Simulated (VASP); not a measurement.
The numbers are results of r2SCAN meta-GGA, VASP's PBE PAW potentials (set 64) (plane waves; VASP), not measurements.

VASP ran on this input.

### INCAR
```
SIGMA = 0.05
METAGGA = R2SCAN
LCHARG = .FALSE.
LMIXTAU = .TRUE.
IBRION = 2   # conjugate gradients
NELM = 100   # most electronic steps
ALGO = Normal
NSW = 60   # most ionic steps
LMAXMIX = 4
LWAVE = .FALSE.
SYSTEM = BiB
ISMEAR = 0
EDIFFG = -0.01
ISIF = 4
ENCUT = 520
PREC = Accurate
LREAL = .FALSE.   # projection in real space or not
EDIFF = 1E-6   # SCF stop (eV)
LASPH = .TRUE.
```

KPOINTS:
```
Automatic mesh
0
Gamma
7 7 1
0 0 0
```

File POSCAR:
```
BiB
1.0
  3.8589469080   0.0000000000   0.0000000000
 -1.9294734540   3.3419462343   0.0000000000
  0.0000000000   0.0000000000  18.6854366804
B Bi
1 1
Cart
  1.9294753835   1.1139809641   9.3427183402
 -0.0000019295   2.2279652702   9.3427183402
```

POTCAR, in this order: B Bi_d (PBE.64 set). Program: vasp_std.

What VASP printed:

OUTCAR:
```
 ion  position               nearest neighbor table
   1  0.667  0.333  0.500-   2 2.23   2 2.23   2 2.23
   2  0.333  0.667  0.500-   1 2.23   1 2.23   1 2.23
  LATTYP: Found a hexagonal cell.
 ALAT       =     3.8589469080
 C/A-ratio  =     4.8421077371
 Subroutine PRICEL returns:
 Original cell was already a primitive cell.
 Subroutine GETGRP returns: Found 12 space group operations
The static configuration has the point symmetry D_3h.
The dynamic configuration has the point symmetry D_3h.
 Subroutine INISYM returns: Found 12 space group operations
 Subroutine IBZKPT returns following result:
 Found      8 irreducible k-points:

 Following reciprocal coordinates:
            Coordinates               Weight
  0.000000  0.000000  0.000000      1.000000
  0.142857  0.000000  0.000000      6.000000
  0.285714 -0.000000  0.000000      6.000000
  0.428571  0.000000  0.000000      6.000000
  0.142857  0.142857  0.000000      6.000000
  0.285714  0.142857  0.000000     12.000000
  0.428571  0.142857  0.000000      6.000000
  0.285714  0.285714  0.000000      6.000000
   k-points           NKPTS =      8   k-points in BZ     NKDIM =      8   number of bands    NBANDS=     13
   number of dos      NEDOS =    301   number of ions     NIONS =      2
   total plane-waves  NPLWV = 126000
   dimension x,y,z NGX =    30 NGY =   30 NGZ =  140
   dimension x,y,z NGXF=    60 NGYF=   60 NGZF=  280
   ions per type =               1   1
   PREC   = accura    normal or accurate (medium, high low for compatibility)
   ISTART =      0    job   : 0-new  1-cont  2-samecut
   ICHARG =      2    charge: 1-file 2-atom 10-const
   ISPIN  =      1    spin polarized calculation?
   LNONCOLLINEAR =      F non collinear calculations
   LSORBIT =      F    spin-orbit coupling
   INIWAV =      1    electr: 0-lowe 1-rand  2-diag
   ENCUT  =  520.0 eV  38.22 Ry    6.18 a.u.   7.18  7.18 34.74*2*pi/ulx,y,z
   NELM   =    100;   NELMIN=  2; NELMDL= -5     # of ELM steps
   EDIFF  = 0.1E-05   stopping-criterion for ELM
   LREAL  =      F    real-space projection
   NLSPLINE    = F    spline interpolate recip. space projectors
   LMAXMIX     =    4 max onsite mixed and CHGCAR
   VOSKOWN=      0    Vosko Wilk Nusair interpolation
   EDIFFG = -.1E-01   stopping-criterion for IOM
   NSW    =     60    number of steps for IOM
   NBLOCK =      1;   KBLOCK =     60    inner block; outer block
   IBRION =      2    ionic relax: 0-MD 1-quasi-New 2-CG
   NFREE  =      1    steps in history (QN), initial steepest desc. (CG)
   ISIF   =      4    stress and relaxation
   ISYM   =      2    0-nonsym 1-usesym 2-fastsym
   TEIN   =    0.0    initial temperature
   TEBEG  =    0.0;   TEEND  =   0.0 temperature during run
   SMASS  =  -3.00    Nose mass-parameter (am)
   PSTRESS=    0.0 pullay stress
   NELECT =      18.0000    total number of electrons
   EFERMI =   0.00;   METHOD = LEGACY
   ISMEAR =     0;   SIGMA  =   0.05  broadening in eV -4-tet -1-fermi 0-gaus
   IALGO  =     38    algorithm
   LDIAG  =      T    sub-space diagonalisation (order eigenvalues)
   IMIX   =      4    mixing-type and parameters
     AMIX     =   0.40;   BMIX     =  1.00
     AMIX_MAG =   1.60;   BMIX_MAG =  1.00
     AMIN     =   0.10
   METAGGA = R2SCAN    functional components
   VOSKOWN =     0    Vosko Wilk Nusair interpolation
   LHFCALC =     F    Hartree Fock is set to
   LHFONE  =     F    Hartree Fock one center treatment
   AEXX    =    0.0000 exact exchange contribution
   IVDW    =     0    specifies the selected vdW correction
   LEPSILON=     F    determine dielectric tensor
   LRPA    =     F    only Hartree local field effects (RPA)
  energy-cutoff  :      520.00
  volume of cell :      240.97
...
```

OSZICAR:
```
       N       E                     dE             d eps       ncg     rms          rms(c)
DAV:   1     0.538269307599E+02    0.53827E+02   -0.83288E+03   272   0.103E+03
DAV:   2    -0.579891747833E+02   -0.11182E+03   -0.11091E+03   248   0.263E+02
DAV:   3    -0.674600650548E+02   -0.94709E+01   -0.94259E+01   273   0.882E+01
DAV:   4    -0.677867367460E+02   -0.32667E+00   -0.32640E+00   343   0.172E+01
DAV:   5    -0.677931756416E+02   -0.64389E-02   -0.64386E-02   329   0.161E+00    0.381E+00
DAV:   6    -0.652488089386E+02    0.25444E+01   -0.35348E+00   273   0.261E+01    0.148E+00
DAV:   7    -0.642211324198E+02    0.10277E+01   -0.27064E-01   263   0.562E+00    0.879E-01
DAV:   8    -0.651023981900E+02   -0.88127E+00   -0.16878E-01   253   0.457E+00    0.218E-01
DAV:   9    -0.638773623088E+02    0.12250E+01   -0.12867E-01   268   0.442E+00    0.942E-02
DAV:  10    -0.638568785856E+02    0.20484E-01   -0.26265E-02   248   0.226E+00    0.587E-02
DAV:  11    -0.638331325918E+02    0.23746E-01   -0.18414E-02   223   0.164E+00    0.480E-02
DAV:  12    -0.635128851908E+02    0.32025E+00   -0.32108E-02   233   0.183E+00    0.507E-02
DAV:  13    -0.634885205466E+02    0.24365E-01   -0.39400E-03   268   0.658E-01    0.511E-02
DAV:  14    -0.634842813055E+02    0.42392E-02   -0.16152E-04   269   0.144E-01    0.447E-02
DAV:  15    -0.633546436191E+02    0.12964E+00   -0.28327E-02   208   0.160E+00    0.363E-02
DAV:  16    -0.632566459249E+02    0.97998E-01   -0.36714E-02   233   0.126E+00    0.781E-02
DAV:  17    -0.632649439131E+02   -0.82980E-02   -0.82782E-04   268   0.250E-01    0.816E-02
DAV:  18    -0.632652379214E+02   -0.29401E-03   -0.17387E-05   271   0.394E-02    0.799E-02
DAV:  19    -0.632550553242E+02    0.10183E-01   -0.65722E-04   223   0.196E-01    0.681E-02
DAV:  20    -0.632007726889E+02    0.54283E-01   -0.64494E-03   238   0.768E-01    0.461E-02
DAV:  21    -0.631971422587E+02    0.36304E-02   -0.12209E-03   218   0.299E-01    0.422E-02
DAV:  22    -0.631954406171E+02    0.17016E-02   -0.44003E-05   273   0.539E-02    0.446E-02
DAV:  23    -0.632013633961E+02   -0.59228E-02   -0.14171E-04   208   0.124E-01    0.446E-02
DAV:  24    -0.632263919271E+02   -0.25029E-01   -0.16105E-03   228   0.325E-01    0.566E-02
DAV:  25    -0.632523354148E+02   -0.25943E-01   -0.24894E-03   213   0.459E-01    0.629E-02
DAV:  26    -0.632683579261E+02   -0.16023E-01   -0.15684E-03   266   0.329E-01    0.199E-02
DAV:  27    -0.632661835339E+02    0.21744E-02   -0.18394E-04   253   0.128E-01    0.158E-02
DAV:  28    -0.632833004492E+02   -0.17117E-01   -0.21575E-03   208   0.374E-01    0.139E-02
DAV:  29    -0.632853510880E+02   -0.20506E-02   -0.16784E-04   258   0.119E-01    0.201E-02
DAV:  30    -0.632866887611E+02   -0.13377E-02   -0.56379E-05   248   0.736E-02    0.171E-02
DAV:  31    -0.632914292888E+02   -0.47405E-02   -0.94893E-04   218   0.247E-01    0.118E-02
DAV:  32    -0.632917601343E+02   -0.33085E-03   -0.44101E-05   278   0.722E-02    0.854E-03
DAV:  33    -0.632908336028E+02    0.92653E-03   -0.10136E-03   208   0.236E-01    0.674E-03
DAV:  34    -0.632918731390E+02   -0.10395E-02   -0.29666E-04   208   0.154E-01    0.652E-03
DAV:  35    -0.632922257480E+02   -0.35261E-03   -0.73542E-05   208   0.754E-02    0.635E-03
DAV:  36    -0.632914779907E+02    0.74776E-03   -0.15038E-03   208   0.305E-01    0.823E-03
DAV:  37    -0.632910670037E+02    0.41099E-03   -0.31896E-04   208   0.190E-01    0.965E-03
DAV:  38    -0.632916561278E+02   -0.58912E-03   -0.52282E-04   208   0.240E-01    0.872E-03
DAV:  39    -0.632914571447E+02    0.19898E-03   -0.48994E-05   218   0.734E-02    0.815E-03
DAV:  40    -0.632915676782E+02   -0.11053E-03   -0.18526E-05   228   0.387E-02    0.543E-03
DAV:  41    -0.632912854976E+02    0.28218E-03   -0.86489E-04   208   0.311E-01    0.431E-03
DAV:  42    -0.632914136591E+02   -0.12816E-03   -0.84481E-05   208   0.105E-01    0.426E-03
DAV:  43    -0.632913825818E+02    0.31077E-04   -0.32818E-05   208   0.636E-02    0.420E-03
DAV:  44    -0.632914143208E+02   -0.31739E-04   -0.11751E-06   199   0.118E-02    0.435E-03
DAV:  45    -0.632916135501E+02   -0.19923E-03   -0.15932E-04   208   0.137E-01    0.432E-03
DAV:  46    -0.632917705298E+02   -0.15698E-03   -0.58026E-05   208   0.885E-02    0.477E-03
DAV:  47    -0.632917207888E+02    0.49741E-04   -0.32296E-05   208   0.637E-02    0.431E-03
DAV:  48    -0.632915652825E+02    0.15551E-03   -0.63898E-06   208   0.284E-02    0.298E-03
DAV:  49    -0.632918314469E+02   -0.26616E-03   -0.48812E-05   208   0.784E-02    0.211E-03
DAV:  50    -0.632920649946E+02   -0.23355E-03   -0.10634E-04   208   0.116E-01    0.157E-03
DAV:  51    -0.632920783439E+02   -0.13349E-04   -0.65281E-07   215   0.781E-03    0.159E-03
DAV:  52    -0.632920711693E+02    0.71747E-05   -0.41729E-07   144   0.722E-03    0.155E-03
DAV:  53    -0.632920734380E+02   -0.22687E-05   -0.10046E-06   144   0.111E-02    0.154E-03
DAV:  54    -0.632920789996E+02   -0.55616E-05   -0.26399E-07   144   0.488E-03    0.158E-03
DAV:  55    -0.632921289072E+02   -0.49908E-04   -0.48158E-06   208   0.251E-02    0.166E-03
DAV:  56    -0.632918919267E+02    0.23698E-03   -0.44530E-05   208   0.766E-02    0.121E-03
DAV:  57    -0.632919860718E+02   -0.94145E-04   -0.80777E-06   208   0.311E-02    0.125E-03
DAV:  58    -0.632919847773E+02    0.12945E-05   -0.31227E-06   152   0.183E-02    0.132E-03
DAV:  59    -0.632924051673E+02   -0.42039E-03   -0.18307E-04   208   0.124E-01    0.178E-03
DAV:  60    -0.632924224108E+02   -0.17244E-04   -0.26582E-06   180   0.172E-02    0.166E-03
DAV:  61    -0.632925087272E+02   -0.86316E-04   -0.31173E-05   208   0.482E-02    0.181E-03
DAV:  62    -0.632925087213E+02    0.59367E-08   -0.17373E-07   219   0.384E-03
   1 F= -.63292509E+02 E0= -.63292509E+02  d E =-.632925E+02
       N       E                     dE             d eps       ncg     rms          rms(c)
DAV:   1    -0.632929767865E+02   -0.46806E-03   -0.12534E-02   263   0.107E+00    0.817E-02
DAV:   2    -0.632926141413E+02    0.36265E-03   -0.78721E-04   261   0.275E-01    0.462E-02
DAV:   3    -0.632918755783E+02    0.73856E-03   -0.58215E-04   208   0.230E-01    0.171E-02
DAV:   4    -0.632923060495E+02   -0.43047E-03   -0.77725E-04   208   0.209E-01    0.493E-03
DAV:   5    -0.632925391024E+02   -0.23305E-03   -0.12821E-04   208   0.820E-02    0.291E-03
DAV:   6    -0.632925179964E+02    0.21106E-04   -0.40949E-05   228   0.585E-02    0.163E-03
DAV:   7    -0.632925272824E+02   -0.92860E-05   -0.67668E-05   218   0.604E-02    0.195E-03
DAV:   8    -0.632925353255E+02   -0.80431E-05   -0.25736E-05   213   0.438E-02    0.128E-03
DAV:   9    -0.632925546561E+02   -0.19331E-04   -0.82366E-06   208   0.329E-02    0.563E-04
DAV:  10    -0.632925608950E+02   -0.62390E-05   -0.15401E-06   205   0.110E-02    0.674E-04
DAV:  11    -0.632925627689E+02   -0.18739E-05   -0.11266E-06   207   0.998E-03    0.376E-04
DAV:  12    -0.632925638296E+02   -0.10607E-05   -0.40160E-07   154   0.790E-03    0.133E-04
DAV:  13    -0.632925635756E+02    0.25402E-06   -0.51186E-07   189   0.750E-03
   2 F= -.63292564E+02 E0= -.63292564E+02  d E =-.548543E-04
```

**OUTCAR**
```
------------------------ aborting loop because EDIFF is reached ----------------------------------------
  FORCE on cell =-STRESS in cart. coord.  units (eV):
  Direction    XX          YY          ZZ          XY          YZ          ZX
  --------------------------------------------------------------------------------------
  Total       -0.0392681     -0.0392681     -0.0188351      0.0000000      0.0000000      0.0000000
  in kB       -0.2610835     -0.2610835     -0.1252299      0.0000000      0.0000000      0.0000000
  external PRESSURE =      -0.2157990 kB  Pullay stress =       0.0000000 kB
  volume of cell :      240.97
      direct lattice vectors                 reciprocal lattice vectors
     3.856734202  0.000000000  0.000000000     0.259286730  0.149699255  0.000000000
    -1.928367101  3.340029974  0.000000000    -0.000000000  0.299398511  0.000000000
     0.000000000 -0.000000000 18.706883451    -0.000000000 -0.000000000  0.053456259
 POSITION                                       TOTAL-FORCE (eV/Angst)
 -----------------------------------------------------------------------------------
      1.92837      1.11334      9.35344         0.000000     -0.000000      0.000000
     -0.00000      2.22669      9.35344         0.000000      0.000000      0.000000
 -----------------------------------------------------------------------------------
    total drift:                                0.001689     -0.000976      0.000000
  FREE ENERGIE OF THE ION-ELECTRON SYSTEM (eV)
  ---------------------------------------------------
  free  energy   TOTEN  =       -63.2925635756 eV

  energy  without entropy=      -63.2925635756  energy(sigma->0) =      -63.29256358

 reached required accuracy - stopping structural energy minimisation
```
(Selected blocks of OUTCAR.)

### CONTCAR
```
BiB
   1.00000000000000
     3.8567342020133522    0.0000000000000000    0.0000000000000000
    -1.9283671010066761    3.3400299738380563    0.0000000000000000
     0.0000000000000000   -0.0000000000000000   18.7068834507119774
  B               Bi
     1     1
Direct
     0.6666669999999968    0.3333330000000032    0.5000000000000000
     0.3333330000000032    0.6666669999999968    0.5000000000000000
```

The cell holds a wide vacuum, so values per volume refer to the whole cell.

The cell is a sheet with vacuum, built from a generated structure.
